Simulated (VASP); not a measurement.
# Ag (I4/mmm) in VASP: a series of runs

One crystal, Ag, is run at these levels: PBEsol; tasks: single point.

Everything below comes from runs of VASP 6.6.1. Logs are shortened: lines on timing, memory, paths and dates and some standing lists are left out, and cuts for length are marked.

## 1. Starting point

The structure is tetragonal, space group I4/mmm (No. 139). Conventional cell: a = 2.953 Å, b = 2.953 Å, c = 3.866 Å, α = 90.00°, β = 90.00°, γ = 90.00°. Ag (site symmetry 4/mmm) has 12 Ag at 2.85 to 2.95 Å as nearest neighbours.

This isn't the form of Ag at room conditions, which is fcc.

## 2. Single point, PBEsol

File INCAR:

```
PREC     = Accurate       # precision mode
ENCUT    = 520            # plane-wave cutoff, eV
EDIFF    = 1E-7           # SCF threshold, eV
ISMEAR   = -1             # smearing method
SIGMA    = 0.05           # smearing width, eV
LREAL    = False          # projectors in reciprocal space
LASPH    = True           # aspherical terms in the spheres
NELM     = 60             # most SCF steps
ALGO     = Normal         # electronic algorithm
ISIF     = 2              # what is computed and relaxed
LWAVE    = False          # write WAVECAR
LCHARG   = False          # write CHGCAR
GGA      = PS             # functional
NBANDS   = 18             # bands
```

File KPOINTS:

```
regular mesh
0
Gamma
  15 15 11
```

File POSCAR:

```
Ag
1.0
    2.9529801300      0.0000000000      0.0000000000
    0.0000000000      2.9529801300      0.0000000000
    0.0000000000      0.0000000000      3.8658346479
Ag
2
Direct
    0.0000000000      0.0000000000      0.0000000000
    0.5000000000      0.5000000000      0.5000000000
```

Potentials or basis: VASP PAW PBE potentials, release 64 (Ag).

Started as:

```
cat potpaw_PBE.64/Ag/POTCAR > POTCAR
mpirun -np 1 vasp_std > vasp.out
```

OUTCAR:

```text
PREC = Accurate
   ENCUT = 520
   EDIFF = 1E-7
   ISMEAR = -1
   LREAL = False
   LASPH = True
   NELM = 60
   ISIF = 2
   GGA = PS

 ion  position               nearest neighbor table
   1  0.000  0.000  0.000-   2 2.85   2 2.85   2 2.85   2 2.85   2 2.85   2 2.85   2 2.85   2 2.85

   2  0.500  0.500  0.500-   1 2.85   1 2.85   1 2.85   1 2.85   1 2.85   1 2.85   1 2.85   1 2.85

  LATTYP: Found a simple tetragonal cell.
 ALAT       =     2.9529801300
 C/A-ratio  =     1.3091299222

  Lattice vectors:

 A1 = (   2.9529801300,   0.0000000000,   0.0000000000)
 A2 = (   0.0000000000,   2.9529801300,   0.0000000000)
 A3 = (   0.0000000000,   0.0000000000,   3.8658346479)

Analysis of symmetry for initial positions (statically):
=====================================================================
 Subroutine PRICEL returns following result:

  LATTYP: Found a body centered tetragonal cell.
 ALAT       =     2.9529801300
 C/A-ratio  =     1.3091299222

  Lattice vectors:

 A1 = (  -1.4764900650,  -1.4764900650,  -1.9329173239)
 A2 = (   1.4764900650,   1.4764900650,  -1.9329173239)
 A3 = (   1.4764900650,  -1.4764900650,   1.9329173239)

   2 primitive cells build up your supercell.

 Routine SETGRP: Setting up the symmetry group for a
 simple tetragonal supercell.

 Subroutine GETGRP returns: Found 16 space group operations
 (whereof 16 operations were pure point group operations)
 out of a pool of 16 trial point group operations.

The static configuration has the point symmetry D_4h.

Analysis of symmetry for dynamics (positions and initial velocities):
=====================================================================
 Subroutine PRICEL returns following result:

  LATTYP: Found a body centered tetragonal cell.
 ALAT       =     2.9529801300
 C/A-ratio  =     1.3091299222

  Lattice vectors:

 A1 = (  -1.4764900650,  -1.4764900650,  -1.9329173239)
 A2 = (   1.4764900650,   1.4764900650,  -1.9329173239)
 A3 = (   1.4764900650,  -1.4764900650,   1.9329173239)

   2 primitive cells build up your supercell.

 Routine SETGRP: Setting up the symmetry group for a
 simple tetragonal supercell.

 Subroutine GETGRP returns: Found 16 space group operations
 (whereof 16 operations were pure point group operations)
 out of a pool of 16 trial point group operations.

The dynamic configuration has the point symmetry D_4h.

 Subroutine INISYM returns: Found 16 space group operations
 (whereof 16 operations are pure point group operations),
 and found     2 'primitive' translations

----------------------------------------------------------------------------------------

                                     Primitive cell

  volume of cell :      16.8552

  direct lattice vectors                    reciprocal lattice vectors
    -1.476490065 -1.476490065 -1.932917324     0.000000000 -0.338640951 -0.258676351
     1.476490065  1.476490065 -1.932917324     0.338640951  0.000000000 -0.258676351
     1.476490065 -1.476490065  1.932917324     0.338640951 -0.338640951  0.000000000

  length of vectors
     2.845384896  2.845384896  2.845384896     0.426135129  0.426135129  0.478910626

  position of ions in fractional coordinates (direct lattice)
     0.000000000  0.000000000  0.000000000

  ion indices of the primitive-cell ions
   primitive index   ion index
                 1           1

----------------------------------------------------------------------------------------

 KPOINTS: regular mesh

Automatic generation of k-mesh.
 Grid dimensions read from file:
 generate k-points for:   15   15   11

 Generating k-lattice:

  Cartesian coordinates                     Fractional coordinates (reciprocal lattice)
     0.022576063  0.000000000  0.000000000     0.066666667  0.000000000  0.000000000
     0.000000000  0.022576063  0.000000000     0.000000000  0.066666667  0.000000000
     0.000000000  0.000000000  0.023516032     0.000000000  0.000000000  0.090909091

  Length of vectors
     0.022576063  0.022576063  0.023516032

  Shift w.r.t. Gamma in fractional coordinates (k-lattice)
     0.000000000  0.000000000  0.000000000

 Subroutine IBZKPT returns following result:
 ===========================================

 Found    216 irreducible k-points:

 Following reciprocal coordinates:
            Coordinates               Weight
  0.000000  0.000000  0.000000      1.000000
  0.066667  0.000000  0.000000      4.000000
  0.133333  0.000000  0.000000      4.000000
  0.200000  0.000000  0.000000      4.000000
  0.266667  0.000000  0.000000      4.000000
  0.333333  0.000000  0.000000      4.000000
[... 16 lines left out ...]
  0.266667  0.200000  0.000000      8.000000
  0.333333  0.200000  0.000000      8.000000
 [... further k-points ...]
   k-points           NKPTS =    216   k-points in BZ     NKDIM =    216   number of bands    NBANDS=     18
   number of dos      NEDOS =    301   number of ions     NIONS =      2
   total plane-waves  NPLWV =  17280
   dimension x,y,z NGX =    24 NGY =   24 NGZ =   30
   dimension x,y,z NGXF=    48 NGYF=   48 NGZF=   60
   ions per type =               2
   NGX,Y,Z   is equivalent  to a cutoff of  13.51, 13.51, 12.90 a.u.
   NGXF,Y,Z  is equivalent  to a cutoff of  27.02, 27.02, 25.80 a.u.
 SYSTEM =  unknown system
   PREC   = accura    normal or accurate (medium, high low for compatibility)
   ISTART =      0    job   : 0-new  1-cont  2-samecut
   ICHARG =      2    charge: 1-file 2-atom 10-const
   ISPIN  =      1    spin polarized calculation?
   LNONCOLLINEAR =      F non collinear calculations
   LSORBIT =      F    spin-orbit coupling
   LASPH  =      T    aspherical Exc in radial PAW
   ENCUT  =  520.0 eV  38.22 Ry    6.18 a.u.   5.49  5.49  7.19*2*pi/ulx,y,z
   NELM   =     60;   NELMIN=  2; NELMDL= -5     # of ELM steps
   EDIFF  = 0.1E-06   stopping-criterion for ELM
   LREAL  =      F    real-space projection
   EDIFFG = 0.1E-05   stopping-criterion for IOM
   NSW    =      0    number of steps for IOM
   IBRION =     -1    ionic relax: 0-MD 1-quasi-New 2-CG
   NFREE  =      0    steps in history (QN), initial steepest desc. (CG)
   ISIF   =      2    stress and relaxation
   ISYM   =      2    0-nonsym 1-usesym 2-fastsym
   POTIM  = 0.5000    time-step for ionic-motion
   TEBEG  =    0.0;   TEEND  =   0.0 temperature during run
   PSTRESS=    0.0 pullay stress
   NELECT =      22.0000    total number of electrons
   NUPDOWN=      -1.0000    fix difference up-down
   EMIN   =  10.00;   EMAX   =-10.00  energy-range for DOS
   EFERMI =   0.00;   METHOD = LEGACY
   ISMEAR =    -1;   SIGMA  =   0.05  broadening in eV -4-tet -1-fermi 0-gaus
   EFERMI_NEDOS =   21; number of points for ismear=-14 and -15
   IALGO  =     38    algorithm
   IMIX   =      4    mixing-type and parameters
     AMIX     =   0.40;   BMIX     =  1.00
     AMIX_MAG =   1.60;   BMIX_MAG =  1.00
  volume/ion in A,a.u.               =      16.86       113.74
  Fermi-wavevector in a.u.,A,eV,Ry     =   1.420019  2.683448 27.435538  2.016455
  Thomas-Fermi vector in A             =   2.540979
   LORBIT       =      0    0 simple, 1 ext, 2 COOP (PROOUT), +10 PAW based schemes
   GGA     = PS    functional components
   LHFCALC =     F    Hartree Fock is set to
   AEXX    =    0.0000 exact exchange contribution
   IVDW    =     0    specifies the selected vdW correction
   LEPSILON=     F    determine dielectric tensor
   LRPA    =     F    only Hartree local field effects (RPA)
 non-spin polarized calculation
  energy-cutoff  :      520.00
  volume of cell :       33.71
 maximum number of plane-waves:       930
 NGX is ok and might be reduce to    24
   NGX = 11   NGY = 11   NGZ = 15

 number of electron      22.0000013 magnetization

 Free energy of the ion-electron system (eV)
  ---------------------------------------------------
  ext. energy  EPLUGINS =         0.00000000
  ---------------------------------------------------
  free energy    TOTEN  =        -6.60431634 eV

  energy without entropy =       -6.59975785  energy(sigma->0) =       -6.60203710

 E-fermi :   8.4021     XC(G=0): -12.4809

 val. band max:        8.3801710033   @ k =   0.4667   0.1333   0.0000
 cond. band min:       8.4503270633   @ k =   0.4667   0.1333   0.0909
 fundamental gap:      0.0701560600
 Fermi energy:         8.4021225342

 k-point     1 :       0.0000    0.0000    0.0000
  band No.  band energies     occupation
      1       0.4775      2.00000
      2       1.8992      2.00000
      3       2.0403      2.00000
      4       3.4393      2.00000
      5       3.4393      2.00000
      6       3.9017      2.00000
[... 10 lines left out ...]
     17      24.8278      0.00000
     18      24.8349      0.00000

 k-point     2 :       0.0667    0.0000    0.0000
  band No.  band energies     occupation
      1       0.5668      2.00000
      2       1.9439      2.00000
      3       2.0843      2.00000
      4       3.4217      2.00000
      5       3.4634      2.00000
      6       3.9278      2.00000
[... 10 lines left out ...]
     17      24.8003      0.00000
     18      25.5821      0.00000

 k-point     3 :       0.1333    0.0000    0.0000
  band No.  band energies     occupation
      1       0.8279      2.00000
      2       2.0578      2.00000
      3       2.2266      2.00000
      4       3.3743      2.00000
      5       3.5350      2.00000
      6       3.9950      2.00000
[... 10 lines left out ...]
     17      24.7181      0.00000
     18      25.8405      0.00000

 k-point     4 :       0.2000    0.0000    0.0000
  band No.  band energies     occupation
      1       1.2392      2.00000
      2       2.2129      2.00000
      3       2.4663      2.00000
      4       3.3110      2.00000
      5       3.6512      2.00000
      6       4.0616      2.00000
[... 375 lines left out ...]
      4       2.9254      2.00000
      5       3.9222      2.00000
      6       4.1239      2.00000
[... 10 lines left out ...]
     17      24.9000      0.00000
     18      25.0479      0.00000

 k-point    23 :       0.2667    0.2000    0.0000
  band No.  band energies     occupation
      1       2.1782      2.00000
      2       2.6096      2.00000
      3       2.7984      2.00000
      4       3.0708      2.00000
      5       3.5606      2.00000
      6       4.1480      2.00000
[... 10 lines left out ...]
     17      23.6961      0.00000
     18      24.1539      0.00000

 k-point    24 :       0.3333    0.2000    0.0000
  band No.  band energies     occupation
      1       2.4179      2.00000
      2       2.6813      2.00000
      3       2.7110      2.00000
      4       3.2446      2.00000
      5       3.3277      2.00000
      6       4.0960      2.00000
[... 10 lines left out ...]
     17      22.2723      0.00000
     18      22.9081      0.00000

 [... further k-points ...]
[... 5 lines left out ...]
  --------------------------------------------------------------------------------------
  -------------------------------------------------------------------------------------
  Total       -0.4302718     -0.4302718     -0.0510909      0.0000000      0.0000000      0.0000000
  in kB      -20.4498032    -20.4498032     -2.4282322      0.0000000      0.0000000      0.0000000
  external PRESSURE =     -14.4426128 kB  Pullay stress =       0.0000000 kB

 VOLUME and BASIS-vectors are now :
 -----------------------------------------------------------------------------
  energy-cutoff  :      520.00
  volume of cell :       33.71
      direct lattice vectors                 reciprocal lattice vectors
     2.952980130  0.000000000  0.000000000     0.338640951  0.000000000  0.000000000
     0.000000000  2.952980130  0.000000000     0.000000000  0.338640951  0.000000000
     0.000000000  0.000000000  3.865834648     0.000000000  0.000000000  0.258676351

 POSITION                                       TOTAL-FORCE (eV/Angst)
 -----------------------------------------------------------------------------------
      0.00000      0.00000      0.00000        -0.000000      0.000000     -0.000000
      1.47649      1.47649      1.93292         0.000000     -0.000000      0.000000
 -----------------------------------------------------------------------------------
    total drift:                                0.000000      0.000000     -0.000000

  FREE ENERGIE OF THE ION-ELECTRON SYSTEM (eV)
  ---------------------------------------------------
  free  energy   TOTEN  =        -6.6043163448 eV

  energy  without entropy=       -6.5997578477  energy(sigma->0) =       -6.60203710
```

Run time: 59 s. Hardware: 1 thread of Intel Xeon Platinum 8259CL at 2.50GHz (Skylake/Cascade Lake), shared host; peak memory 0.22 GiB.

Results:

- Free energy: -6.6043 eV
- Pressure: -1.4 GPa
- Band gap on the k mesh: none (metal or under the smearing width)

Caveat: the PAW data sets were made with another functional, which shifts forces and pressure a little.

## 3. Single point, PBEsol

This run uses another cell than the first one, of 17.36 Å³/atom, 1.030 times its volume.

File INCAR:

```
SYSTEM = Ag
PREC = Accurate ; ENCUT = 520
EDIFF = 1E-7 ; ISMEAR = -1
SIGMA = 0.05 ; LREAL = .FALSE.
LASPH = .TRUE. ; NELM = 60
ALGO = Normal ; ISIF = 2
LWAVE = .FALSE. ; LCHARG = .FALSE.
GGA = PS ; NBANDS = 18
```

File KPOINTS:

```
regular mesh
0
G
  15 15 11
  0 0 0
```

POSCAR: that of step 2 with these lines changed.

```diff
@@ -4,3 +4,3 @@
     0.0000000000      2.9529801300      0.0000000000
-    0.0000000000      0.0000000000      3.8658346479
+    0.0000000000      0.0000000000      3.9815288200
 Ag
```

Potentials or basis: VASP PAW PBE potentials, release 64 (Ag).

Started as:

```
cat potpaw_PBE.64/Ag/POTCAR > POTCAR
mpirun -np 1 vasp_std > vasp.out
```

OUTCAR:

```text
SYSTEM = Ag
   PREC = Accurate
   ENCUT = 520
   EDIFF = 1E-7
   ISMEAR = -1
   LREAL = .FALSE.
   LASPH = .TRUE.
   NELM = 60
   ISIF = 2
   GGA = PS

 ion  position               nearest neighbor table
   1  0.000  0.000  0.000-   2 2.88   2 2.88   2 2.88   2 2.88   2 2.88   2 2.88   2 2.88   2 2.88

   2  0.500  0.500  0.500-   1 2.88   1 2.88   1 2.88   1 2.88   1 2.88   1 2.88   1 2.88   1 2.88

  LATTYP: Found a simple tetragonal cell.
 ALAT       =     2.9529801300
 C/A-ratio  =     1.3483087067

  Lattice vectors:

 A1 = (   2.9529801300,   0.0000000000,   0.0000000000)
 A2 = (   0.0000000000,   2.9529801300,   0.0000000000)
 A3 = (   0.0000000000,   0.0000000000,   3.9815288200)

Analysis of symmetry for initial positions (statically):
=====================================================================
 Subroutine PRICEL returns following result:

  LATTYP: Found a body centered tetragonal cell.
 ALAT       =     2.9529801300
 C/A-ratio  =     1.3483087067

  Lattice vectors:

 A1 = (  -1.4764900650,  -1.4764900650,  -1.9907644100)
[... 175 lines left out ...]
 Free energy of the ion-electron system (eV)
  ---------------------------------------------------
  ext. energy  EPLUGINS =         0.00000000
  ---------------------------------------------------
  free energy    TOTEN  =        -6.59248137 eV

  energy without entropy =       -6.58759150  energy(sigma->0) =       -6.59003643

 E-fermi :   8.0204     XC(G=0): -12.3052

 val. band max:        8.0171597988   @ k =   0.4667   0.0000   0.2727
 cond. band min:       8.0278038100   @ k =   0.3333   0.3333   0.3636
 fundamental gap:      0.0106440112
 Fermi energy:         8.0203535822

 k-point     1 :       0.0000    0.0000    0.0000
  band No.  band energies     occupation
      1       0.2865      2.00000
      2       1.6820      2.00000
      3       1.8184      2.00000
      4       3.1887      2.00000
      5       3.1887      2.00000
      6       3.4698      2.00000
[... 481 lines left out ...]
      5       3.0693      2.00000
      6       3.7727      2.00000
[... 10 lines left out ...]
     17      21.3697      0.00000
     18      22.5611      0.00000

 [... further k-points ...]
[... 5 lines left out ...]
  --------------------------------------------------------------------------------------
  -------------------------------------------------------------------------------------
  Total       -1.0620905     -1.0620905     -0.8071395      0.0000000      0.0000000      0.0000000
  in kB      -49.0118602    -49.0118602    -37.2467409      0.0000000      0.0000000      0.0000000
  external PRESSURE =     -45.0901538 kB  Pullay stress =       0.0000000 kB

 VOLUME and BASIS-vectors are now :
 -----------------------------------------------------------------------------
  energy-cutoff  :      520.00
  volume of cell :       34.72
      direct lattice vectors                 reciprocal lattice vectors
     2.952980130  0.000000000  0.000000000     0.338640951  0.000000000  0.000000000
     0.000000000  2.952980130  0.000000000     0.000000000  0.338640951  0.000000000
     0.000000000  0.000000000  3.981528820     0.000000000  0.000000000  0.251159804

 POSITION                                       TOTAL-FORCE (eV/Angst)
 -----------------------------------------------------------------------------------
      0.00000      0.00000      0.00000         0.000000      0.000000      0.000000
      1.47649      1.47649      1.99076        -0.000000     -0.000000     -0.000000
 -----------------------------------------------------------------------------------
    total drift:                                0.000000      0.000000     -0.000000

  FREE ENERGIE OF THE ION-ELECTRON SYSTEM (eV)
  ---------------------------------------------------
  free  energy   TOTEN  =        -6.5924813674 eV

  energy  without entropy=       -6.5875915020  energy(sigma->0) =       -6.59003643
```

stdout:

```text
POSCAR found type information on POSCAR Ag
 POSCAR found :  1 types and       2 ions
 scaLAPACK will be used
 -----------------------------------------------------------------------------
|                                                                             |
|                                                                             |
|     You enforced a specific xc type in the INCAR file but a different       |
|     I HOPE YOU KNOW WHAT YOU ARE DOING!                                     |
|                                                                             |
 -----------------------------------------------------------------------------

 LDA part: xc-table for (Slater+PW92), standard interpolation
 POSCAR, INCAR and KPOINTS ok, starting setup
 FFT: planning ... GRIDC
 FFT: planning ... GRID_SOFT
 FFT: planning ... GRID
 WAVECAR not read
 entering main loop
```

Wall time 69 s (1 thread of Intel Xeon Platinum 8259CL at 2.50GHz (Skylake/Cascade Lake), shared host); peak memory 0.23 GiB.

What came out:

```
Free energy            : -6.5925 eV
Pressure               : -4.5 GPa
Band gap on the k mesh : none (metal or under the smearing width)
```

Caveat: the PAW data sets were made with another functional, which shifts forces and pressure a little.
